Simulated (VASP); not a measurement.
The input files of a VASP run:

KPOINTS:
```
Automatic mesh
0
Gamma
8 8 8
0 0 0
```

INCAR:
```
! general
SYSTEM =Cu3Au
PREC   =Accurate
ENCUT  =400
LREAL  =F
LASPH  =T

! electronic loop
EDIFF  =1E-6
NELM   =100
ALGO   =Normal
LMAXMIX=6
LMIXTAU=T

! smearing
ISMEAR =1
SIGMA  =0.1

! functional
METAGGA=R2SCAN

! ions
IBRION =2
NSW    =60
ISIF   =3
EDIFFG =-0.02

! output
LWAVE  =F
LCHARG =F
```

**POSCAR**
```
Cu3Au
1
    3.7379707346    -0.0000000000    -0.0000000000
    0.0000000000     3.7379707346     0.0000000000
    0.0000000000     0.0000000000     3.7379707346
Cu Au
3 1
Direct
  0.0000000000   0.5000000000   0.5000000000
  0.5000000000   0.0000000000   0.5000000000
  0.5000000000   0.5000000000   0.0000000000
  0.0000000000   0.0000000000   0.0000000000
```

POTCAR, in this order: Cu Au (PBE.64 set). Program: vasp_std.

**Question.** Translate this r2SCAN calculation to the unnamed code.

**Answer.** One equivalent input (not run):
Unnamed-code input:
```yaml
crystal:
  lattice:
    - [3.7379707, 0.0000000, 0.0000000]
    - [0.0000000, 3.7379707, 0.0000000]
    - [0.0000000, 0.0000000, 3.7379707]
  atoms:
    - { symbol: Cu, position: [0.0000000, 0.5000000, 0.5000000] }
    - { symbol: Cu, position: [0.5000000, 0.0000000, 0.5000000] }
    - { symbol: Cu, position: [0.5000000, 0.5000000, 0.0000000] }
    - { symbol: Au, position: [0.0000000, 0.0000000, 0.0000000] }
kpoints:
  mp_grid: { grid: [8, 8, 8] }
hamiltonian:
  xc: r2scan
  pseudopotentials: { kind: paw }
scf:
  occupations: { method: methfessel_paxton, width: 0.1 }
  max_iter: 100
relax:
  max_steps: 60
  f_tol: 0.02
  cell: {}
output: { forces: true, stress: true, eigenvalues: true }
```
What does not carry over: each code has its own PAW files, so the cut-off isn't converted (ENCUT is set for VASP's; basis.ecutwfc is left out, and the unnamed code then takes the one that its files recommend); the unnamed code stops its SCF on the density residual and VASP on the energy change (EDIFF).

The compound is Cu3Au in the L1_2 structure. It was relaxed first. The start is the result of an earlier pass.
